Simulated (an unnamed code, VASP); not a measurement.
# Cross-check of WS2 between VASP and the unnamed code

Aim: how closely do two programs agree when they are given the same cell, functional and k mesh? Of the first pair: The structure shown is the start of the unnamed-code relaxation below; VASP solves that cell, so the two are compared at the walk's first step.

Calculated with the unnamed code; plane waves, with VASP 6.6.1 beside it; r2SCAN with D3(BJ).

## 1. The structure

Symmetry: P6_3/mmc, No. 194, hexagonal system. Conventional cell: a = 3.170 Å, b = 3.170 Å, c = 12.400 Å, α = 90.00°, β = 90.00°, γ = 120.00°. S has 3 W at 2.41 Å nearest. W has 6 S at 2.41 Å nearest. Farther neighbours and most contacts between anions are not listed.

## 2. The unnamed code: relaxation, r2SCAN with D3(BJ)

The unnamed code runs on its default PAW (the set named soft_2) files.

The two programs are compared at the cell with which this relaxation starts, whose forces are those of its first step.

Input file input.yaml:

```yaml
crystal:
  lattice:
    - [3.17, 0.0, 0.0]
    - [-1.585, 2.74530053, 0.0]
    - [0.0, 0.0, 12.4]
  atoms:
    - { symbol: S, position: [0.3333333333, 0.6666666667, 0.0] }
    - { symbol: W, position: [0.0, 0.0, 0.1266129032] }
    - { symbol: S, position: [0.3333333333, 0.6666666667, 0.2532258065] }
    - { symbol: S, position: [0.0, 0.0, 0.5] }
    - { symbol: W, position: [0.3333333333, 0.6666666667, 0.6266129032] }
    - { symbol: S, position: [0.0, 0.0, 0.7532258065] }
kpoints:
  mp_grid: { grid: [8, 8, 2] }
scf:
  occupations: { method: fixed }
  max_iter: 120
hamiltonian:
  xc: r2scan
  dispersion: d3bj
output: {}
relax:
  f_tol: 0.01
  max_steps: 40
  cell: { fix: [a, b, angles] }
```

Started as:

```bash
$ dft run input.yaml --threads 4 --pin off --max-ram 10240MiB --backend cpu --events-out ev --progress --plain --runs-dir out
```

Numbers of over 12 decimals in the logs are rounded to 6 here.

The program printed:

```text
Warning: the engine holds no damping parameters fitted to this dispersion correction and functional, so the run takes those fitted to r2scan beside the three-body term, which d3bj leaves out (hamiltonian.dispersion, under Limitations)
Engine: dft, x86_64-unknown-linux-gnu
Pseudopotentials: kind: paw
Pseudopotential: S, paw, valence charge 6, recommended cutoff 500 eV (meta_gga), S.paw
Pseudopotential: W, paw, valence charge 14, recommended cutoff 500 eV (meta_gga), W.paw
Functional definition: r2SCAN
  parameter k0 = 0.174
  parameter k1 = 0.065
  parameter a1 = 4.9479
  exchange = r2scan_x(k0 = k0, k1 = k1, a1 = a1)
  correlation = r2scan_c
Crystal: 6 atoms, lattice volume = 107.912 Å³
Basis set: ecut = 500 eV, 2763 PW (Γ), exchange–correlation on 96×96×384 points (64 copies of the dense FFT grid, shifted against one another)
Bands: 32, of which v1, the nominal top of the filled ones, is band 26 counted from 1 (25 counted from 0)
Symmetry: 24 space group operations
Space group: P63/mmc (ITA 194), of the structure as read, at distance tolerance 4.8e-5 Å
k-points: 20 of 128
Non-local potential: S, projectors of the file, l = 0: 2, l = 1: 2, l = 2: 2
Non-local potential: W, projectors of the file, l = 0: 3, l = 1: 2, l = 2: 2, l = 3: 1
PAW form: soft (Blöchl's): semilocal exchange-correlation on the pseudo side does not see the compensation charge
PAW frozen core: S, regenerated for the run's functional (the file was generated under x = pbe(κ = 0.804, μ = 0.219515), c = pbe(β = 0.066725))
PAW frozen core: W, regenerated for the run's functional (the file was generated under x = pbe(κ = 0.804, μ = 0.219515), c = pbe(β = 0.066725))
PAW one-centre angular grid: S, 302 points (default); XC on 160 Gauss nodes
PAW one-centre angular grid: W, 590 points (default); XC on 160 Gauss nodes
Initial density: superposition of atomic densities (neutral atoms: chi_scale 0, normalization atom), corrected by the library's trained network
Initial wavefunctions: pseudopotential atomic-orbital guess
Functional: x = r2scan, c = r2scan; τ floored in thin density (d = 2e-4 eV/Å³)
SCF iter   1: F=—  HF=-24424.322427 eV  |F-HF|=—  |Δ(HF+E_count)|=         —  Δρ=7.84e-3  dr2=4.08e-2  dr2_τ=1.63e-1  ethr=1.77e-3  ⟨swp⟩=5.0  Hψ=2594  notcnv=0  defer=55
preconditioner: auto → Resta (q_TF=auto, 2.416 Å⁻¹)  ε∞=6.9  [insulator: Δε(μ)=1.248 eV  Ē_g=8.836 eV  n_scr=26 (ndim 8)  ℏωp=21.4 eV  f_vac=0.018  ε∞_Penn≈6.9]
SCF iter   2: F=—  HF=-24424.461668 eV  |F-HF|=—  |Δ(HF+E_count)|=   1.39e-1  Δρ=4.68e-3  dr2=1.56e-2  dr2_τ=1.88e-3  ethr=7.84e-5  ⟨swp⟩=2.4  Hψ=1220  notcnv=0  defer=73
SCF iter   3: F=—  HF=-24424.466191 eV  |F-HF|=—  |Δ(HF+E_count)|=   4.52e-3  Δρ=2.64e-3  dr2=3.57e-3  dr2_τ=3.54e-4  ethr=2.99e-5  ⟨swp⟩=2.2  Hψ=840  notcnv=0  defer=77
SCF iter   4: F=—  HF=-24424.469482 eV  |F-HF|=—  |Δ(HF+E_count)|=   3.29e-3  Δρ=2.05e-4  dr2=5.83e-5  dr2_τ=6.00e-6  ethr=6.86e-6  ⟨swp⟩=2.2  Hψ=1024  notcnv=0  defer=77
SCF iter   5: F=—  HF=-24424.469504 eV  |F-HF|=—  |Δ(HF+E_count)|=   2.18e-5  Δρ=7.33e-5  dr2=9.19e-6  dr2_τ=3.68e-7  ethr=1.12e-7  ⟨swp⟩=2.0  Hψ=978  notcnv=0  defer=64
SCF iter   6: F=—  HF=-24424.469508 eV  |F-HF|=—  |Δ(HF+E_count)|=   3.75e-6  Δρ=1.37e-5  dr2=3.73e-7  dr2_τ=2.25e-8  ethr=1.77e-8  ⟨swp⟩=2.0  Hψ=945  notcnv=0  defer=65
SCF iter   7: F=-24424.469508 eV  HF=-24424.469508 eV  |F-HF|=6.94e-9  |Δ(HF+E_count)|=   1.54e-7  Δρ=2.60e-6  dr2=5.14e-9  dr2_τ=4.41e-10  ethr=1.92e-10  ⟨swp⟩=5.1  Hψ=2410  notcnv=0
SCF 1 converged in 7 iterations: F = -24424.469508 eV  dr2 = 5.14e-9
  greatest PAW one-centre occupation: 0.999 electrons in one spin orbital (limit 2), on the W atom at site 4 (counted from 0), in its partial waves of l = 0
relax step   1: F+E_penalty+E_count = -24424.46950809 eV  Δ(F+E_penalty+E_count) = +0.000e0 eV  max|allowed force component| = 2.184e-1 eV/Å  Δτ_max = 0.0000 Å  P = -1.239 GPa  Ω = 107.912 Å³  fix = [a, b, alpha, beta, gamma]  reactions: a -0.935, b -0.935 GPa  (7 SCF iters, dr2 threshold 1.00e-7 eV, accepted)
[...]
relax step   2: F+E_penalty+E_count = -24424.47111844 eV  Δ(F+E_penalty+E_count) = -1.610e-3 eV  max|allowed force component| = 1.612e-1 eV/Å  Δτ_max = 0.0246 Å  P = +0.510 GPa  Ω = 108.443 Å³  energy of the carried Pulay correction = -1.452e-4 eV  fix = [a, b, alpha, beta, gamma]  reactions: a +0.190, b +0.190 GPa  (6 SCF iters, dr2 threshold 6.00e-7 eV, accepted)
[...]
relax step   3: F+E_penalty+E_count = -24424.47397682 eV  Δ(F+E_penalty+E_count) = -2.858e-3 eV  max|allowed force component| = 1.174e-3 eV/Å  Δτ_max = 0.0148 Å  P = -0.168 GPa  Ω = 107.892 Å³  energy of the carried Pulay correction = +5.646e-6 eV  fix = [a, b, alpha, beta, gamma]  reactions: a -0.266, b -0.266 GPa  (6 SCF iters, dr2 threshold 6.00e-7 eV, accepted)
[...]
relax step   4: F+E_penalty+E_count = -24424.47397683 eV  Δ(F+E_penalty+E_count) = -1.054e-8 eV  max|allowed force component| = 1.156e-3 eV/Å  Δτ_max = 0.0000 Å  P = -0.168 GPa  Ω = 107.892 Å³  fix = [a, b, alpha, beta, gamma]  reactions: a -0.266, b -0.266 GPa  stress off target by 2.87e-2 GPa on what of the cell is left free  SCF on the basis re-selected at this cell (its energy is not comparable with the rows above)  (6 SCF iters)
basis re-selected at this cell: Δ(F+E_penalty+E_count) = -1.054e-8 eV, ΔP = +0.000 GPa vs the last step (what re-selecting the basis moved, of the pressure what is left beyond the Pulay correction that the steps carried, after the strain that the cell walked since its last selection, with what the two solves' SCF thresholds leave and, on support functions, any second-order correction that the steps lacked; it is no m [...]
SCF converged after 6 iterations
Free energy (F): -24424.473977 eV
Harris-Foulkes:  -24424.473977 eV  (|F-HF|=0.00e0)
Internal energy: -24424.473977 eV  (E = F + TS)
E sigma→0 (E₀):  -24424.473977 eV
Fermi energy:    11.403182 eV
--- Per-component energies (eV) ---
  E_band       = -425.525980
  E_kinetic    = 1334.520818
  E_local      = -3577.438285  (includes V_loc(G=0)·N_el)
  E_nonlocal   = 115.609314
  E_hartree    = 1422.597290
  E_xc         = -867.214560
  E_vxc        = -900.667404  (∫ρ·V_xc dr)
  E_paw        = -19624.456030  (= ΣΔE_a)
  E_vpaw       = -287.239560  (= ΣTr[D̂ρ^β])
  E_aug_tail   = -0.000094  (compensation charges beyond the density's cutoff)
  E_vtau       = 44.494624  (kinetic-family band-sum trace: ∫τ·v_τ [+ j·A + Jᵃ·Aᵃ] dr)
  E_ewald      = -3225.276331
  E_disp       = -1.201133  (pairwise vdW)
  E_core_change = -1.614965  (= ΣΔE_core)
  E_smearing   = -0.000000  (= −TS)
  E_closure    = 0.000000  (closes the sum)
  Σ components = -24424.473977   (vs F -24424.473977, Δ=0.00e0)
--- Forces (eV/Å), atoms counted from 1 ---
  atom   1  S     -0.00000000     0.00000000     0.00115644
  atom   2  W      0.00000000    -0.00000000    -0.00000000
  atom   3  S      0.00000000     0.00000000    -0.00115644
  atom   4  S     -0.00000000    -0.00000000     0.00115644
  atom   5  W     -0.00000000     0.00000000     0.00000000
  atom   6  S     -0.00000000    -0.00000000    -0.00115644
  max |Σ_I F_I| component: 9.25e-18 eV/Å
--- Stress (GPa, compression-positive) ---
       -0.265671       0.000000      -0.000000
        0.000000      -0.265671       0.000000
       -0.000000       0.000000       0.028676
  P = ⅓ Tr σ = -0.1676 GPa (-1.676 kbar)
--- Relaxed structure (3 steps of the walk, 3 accepted, 1 SCFs on fresh bases) ---
  F+E_penalty+E_count = -24424.47397683 eV   max|allowed force component| = 1.156e-3 eV/Å   (the final SCF, on the basis selected at the relaxed cell)
  cell:  # Å, volume = 107.8917 Å³
    - [3.170000, 0, 0.0]
    - [-1.585000, 2.745301, 0.0]
    - [0.0, 0.0, 12.397634]
  atoms:
    - { symbol: S, position: [0.333333, 0.666667, 0.000795068] }
    - { symbol: W, position: [9.251858539620026e-18, -5.0885221963063406e-17, 0.126613] }
    - { symbol: S, position: [0.333333, 0.666667, 0.252431] }
    - { symbol: S, position: [9.251858539620026e-18, -5.0885221963063406e-17, 0.500795] }
    - { symbol: W, position: [0.333333, 0.666667, 0.626613] }
    - { symbol: S, position: [9.251858539620026e-18, -5.0885221963063406e-17, 0.752431] }
```

Wall time 9.5 s (4 threads of Intel Xeon Platinum 8259CL at 2.50GHz (Skylake/Cascade Lake), shared host); peak memory 0.75 GiB.

The column dr2 measures how far the density is from self-consistency, as an energy; F and HF (Harris–Foulkes) agree once it is small.

## 3. VASP: single point, r2SCAN with D3(BJ), start cell, pair 1

The same cell, functional and mesh now go to VASP, with its own data sets.

Lines of VASP's logs that name or quote its potential files are left out.

Input file INCAR:

```
SYSTEM = WS2
PREC = Accurate
ENCUT = 580
EDIFF = 1E-06
NELM = 120
ISMEAR = 0
SIGMA = 0.01
LREAL = .FALSE.
ALGO = Normal
METAGGA = R2SCAN
IVDW = 12
VDW_S6 = 1
VDW_S8 = 0.78981345
VDW_A1 = 0.49484001
VDW_A2 = 5.73083694
LASPH = .TRUE.
NBANDS = 24
LORBIT = 11
LWAVE = .FALSE.
LCHARG = .FALSE.
ISIF = 2
GGA_COMPAT = .FALSE.
EFERMI = MIDGAP
LMIXTAU = .TRUE.
KPAR = 2
```

Input file POSCAR:

```
WS2
1.0
    3.1700000000      0.0000000000      0.0000000000
   -1.5850000000      2.7453010000      0.0000000000
    0.0000000000      0.0000000000     12.4000000000
S W
4 2
Direct
    0.3333332119      0.6666664238      0.0000000000
    0.3333332119      0.6666664238      0.2532258065
    0.0000000000      0.0000000000      0.5000000000
    0.0000000000      0.0000000000      0.7532258065
    0.0000000000      0.0000000000      0.1266129032
    0.3333332119      0.6666664238      0.6266129032
```

Input file KPOINTS:

```
Automatic mesh
0
Gamma
8 8 2
0 0 0
```

The projector-augmented-wave data sets are S and W (PBE family, release 64).

Started as:

```bash
$ mpirun -np 2 vasp_std
```

The program printed:

```text
[banner, memory and clock lines left out]
running    2 mpi-ranks, on    1 nodes
 distrk:  each k-point on    1 cores,    2 groups
 distr:  one band on    1 cores,    1 groups

 POSCAR found type information on POSCAR S W
 POSCAR found :  2 types and       6 ions
|                                                                             |
|               ----> ADVICE to this user running VASP <----                  |
|                                                                             |
|     You enforced a specific xc type in the INCAR file but a different       |
|     [... a line on the potential file left out ...]
|     I HOPE YOU KNOW WHAT YOU ARE DOING!                                     |
|                                                                             |

 LDA part: xc-table for (None), standard interpolation
 POSCAR, INCAR and KPOINTS ok, starting setup
 FFT: planning ... GRIDC
 FFT: planning ... GRID_SOFT
 FFT: planning ... GRID
 WAVECAR not read
 entering main loop
       N       E                     dE             d eps       ncg     rms          rms(c)
DAV:   1     0.110950897406E+03    0.11095E+03   -0.18031E+04   960   0.150E+03
DAV:   2    -0.129537650376E+03   -0.24049E+03   -0.23084E+03  1296   0.308E+02
DAV:   3    -0.146759016425E+03   -0.17221E+02   -0.16930E+02  1312   0.771E+01
DAV:   4    -0.147130148418E+03   -0.37113E+00   -0.37041E+00  1320   0.126E+01
DAV:   5    -0.147138348228E+03   -0.81998E-02   -0.81967E-02  1328   0.174E+00    0.364E+01
DAV:   6    -0.145551557799E+03    0.15868E+01   -0.11926E+01  1352   0.178E+01    0.197E+01
DAV:   7    -0.141186054221E+03    0.43655E+01   -0.45230E+00  1312   0.133E+01    0.103E+01
DAV:   8    -0.140876233927E+03    0.30982E+00   -0.79275E-01  1360   0.608E+00    0.602E-01
DAV:   9    -0.140227139280E+03    0.64909E+00   -0.20790E-01  1168   0.312E+00    0.588E-01
DAV:  10    -0.140040877006E+03    0.18626E+00   -0.17775E-01  1080   0.376E+00    0.496E-01
DAV:  11    -0.140104107508E+03   -0.63231E-01   -0.16870E-02  1256   0.115E+00    0.495E-01
DAV:  12    -0.140320063534E+03   -0.21596E+00   -0.89433E-02  1040   0.288E+00    0.199E-01
DAV:  13    -0.140319133545E+03    0.92999E-03   -0.42833E-03  1248   0.529E-01    0.137E-01
DAV:  14    -0.140319096879E+03    0.36665E-04   -0.22950E-03  1296   0.394E-01    0.587E-02
DAV:  15    -0.140319529683E+03   -0.43280E-03   -0.65768E-04  1256   0.196E-01    0.555E-02
DAV:  16    -0.140319907679E+03   -0.37800E-03   -0.39320E-04  1128   0.163E-01    0.158E-02
DAV:  17    -0.140319905431E+03    0.22479E-05   -0.69553E-05  1232   0.659E-02    0.116E-02
DAV:  18    -0.140319907485E+03   -0.20540E-05   -0.54058E-06  1216   0.168E-02    0.103E-02
DAV:  19    -0.140319925429E+03   -0.17944E-04   -0.99186E-06  1160   0.273E-02    0.577E-03
DAV:  20    -0.140319923592E+03    0.18370E-05   -0.17169E-06   816   0.127E-02    0.638E-03
DAV:  21    -0.140319924383E+03   -0.79133E-06   -0.79667E-07   664   0.771E-03
   1 F= -.14152044E+03 E0= -.14152044E+03  d E =0.000000E+00
```

From OUTCAR (step 3):

```text
ion  position               nearest neighbor table
   1  0.333  0.667  0.000-   5 2.41   5 2.41   5 2.41
   2  0.333  0.667  0.253-   5 2.41   5 2.41   5 2.41
   3  0.000  0.000  0.500-   6 2.41   6 2.41   6 2.41
   4  0.000  0.000  0.753-   6 2.41   6 2.41   6 2.41
   5  0.000  0.000  0.127-   1 2.41   2 2.41   1 2.41   1 2.41   2 2.41   2 2.41
   6  0.333  0.667  0.627-   3 2.41   4 2.41   3 2.41   3 2.41   4 2.41   4 2.41

  LATTYP: Found a hexagonal cell.
 ALAT       =     3.1700000000
 C/A-ratio  =     3.9116719243

 Subroutine GETGRP returns: Found 24 space group operations
 (whereof  6 operations were pure point group operations)

The static configuration has the point symmetry C_3v.
 The point group associated with its full space group is D_6h.

 Found     20 irreducible k-points:

   k-points           NKPTS =     20   k-points in BZ     NKDIM =     20   number of bands    NBANDS=     24

   dimension x,y,z NGX =    28 NGY =   28 NGZ =   98
   dimension x,y,z NGXF=    56 NGYF=   56 NGZF=  196

   ENCUT  =  580.0 eV  42.63 Ry    6.53 a.u.   6.22  6.22 24.35*2*pi/ulx,y,z

   NELECT =      36.0000    total number of electrons

 k-points in reciprocal lattice and weights: Automatic mesh
   0.00000000  0.00000000  0.00000000       0.008
   0.12500000  0.00000000  0.00000000       0.047
   0.25000000  0.00000000  0.00000000       0.047
   0.37500000 -0.00000000  0.00000000       0.047
   0.50000000  0.00000000  0.00000000       0.023
   0.12500000  0.12500000  0.00000000       0.047
   0.25000000  0.12500000  0.00000000       0.094
   0.37500000  0.12500000  0.00000000       0.094
   0.25000000  0.25000000  0.00000000       0.047
[...]
0.25000000  0.25000000  0.50000000       0.047
   0.37500000  0.25000000  0.50000000       0.047

 average (electrostatic) potential at core
       1 -88.9469       2 -88.9468       3 -88.9468       4 -88.9468       5 -45.8851
       6 -45.8851

 E-fermi :   6.7003

 k-point     1 :       0.0000    0.0000    0.0000
  band No.  band energies     occupation
    ...
     14       3.7323      2.00000
     15       3.7323      2.00000
     16       4.4464      2.00000
     17       4.8863      2.00000
     18       6.0621      2.00000
     19       8.5005      0.00000
     20       8.5005      0.00000
     21       8.5144      0.00000
     22       8.5144      0.00000
     23       8.5393      0.00000
    ...

 k-point     2 :       0.1250    0.0000    0.0000
  band No.  band energies     occupation
    ...
     14       3.3483      2.00000
     15       3.7210      2.00000
     16       4.6140      2.00000
     17       4.8757      2.00000
     18       5.5629      2.00000
     19       8.0599      0.00000
     20       8.3018      0.00000
     21       8.3707      0.00000
     22       8.4416      0.00000
     23       8.5179      0.00000
    ...

 k-point     3 :       0.2500    0.0000    0.0000
  band No.  band energies     occupation
    ...
     14       3.3380      2.00000
     15       3.3513      2.00000
     16       4.0847      2.00000
     17       4.4323      2.00000
     18       4.5590      2.00000
     19       7.5664      0.00000
     20       8.0063      0.00000
     21       8.2197      0.00000
     22       8.4686      0.00000
     23       8.6706      0.00000
    ...

 Edisp (eV)   -1.20051

  Total      -1.14721    -1.14721    -1.64807     0.00000    -0.00000    -0.00000
  in kB     -17.03273   -17.03274   -24.46894     0.00000    -0.00000    -0.00000
  external pressure =      -19.51 kB  Pullay stress =        0.00 kB

  energy-cutoff  :      580.00
  volume of cell :      107.91
      direct lattice vectors                 reciprocal lattice vectors
     3.170000000  0.000000000  0.000000000     0.315457413  0.182129391  0.000000000
    -1.585000000  2.745301000  0.000000000     0.000000000  0.364258783  0.000000000
     0.000000000  0.000000000 12.400000000     0.000000000  0.000000000  0.080645161

 POSITION                                       TOTAL-FORCE (eV/Angst)
 -----------------------------------------------------------------------------------
     -0.00000      1.83020      0.00000         0.000000     -0.000000      0.276890
     -0.00000      1.83020      3.14000        -0.000000     -0.000000     -0.276890
      0.00000      0.00000      6.20000        -0.000000      0.000000      0.276890
      0.00000      0.00000      9.34000         0.000000      0.000000     -0.276890
      0.00000      0.00000      1.57000        -0.000000     -0.000000     -0.000000
     -0.00000      1.83020      7.77000        -0.000000     -0.000000     -0.000000
 -----------------------------------------------------------------------------------
    total drift:                               -0.000000      0.000698      0.000002

  FREE ENERGIE OF THE ION-ELECTRON SYSTEM (eV)
  ---------------------------------------------------
  free  energy   TOTEN  =      -141.5204387703 eV

  energy  without entropy=     -141.5204387703  energy(sigma->0) =     -141.52043877

 total charge
# of ion       s       p       d       tot
------------------------------------------
    1        1.352   2.382   0.000   3.734
    2        1.352   2.382   0.000   3.734
    3        1.352   2.382   0.000   3.734
    4        1.352   2.382   0.000   3.734
    5        0.542   0.714   4.245   5.501
    6        0.542   0.714   4.245   5.501
--------------------------------------------------
tot          6.492  10.956   8.489  25.938

[... 3 further parts left out ...]
```

The run ends at a pressure of -1.95 GPa, with forces up to 0.28 eV/Å.

[end of part 1 of 2]

[Lines on the potential files, build, host, timing and source positions are cut from VASP's logs without a mark.]

[Logs are printed without paths, hosts, clocks, repeated set-up lines and the standing remarks that a program may print on its own settings, such as how far it seeks lower states.]

[Hosts, paths, dates, database ids (printed as entryN), source tags and the programs' standing remarks are cut or masked in the printed files.]

[VASP runs that did not converge can be left out without a line of their own.]
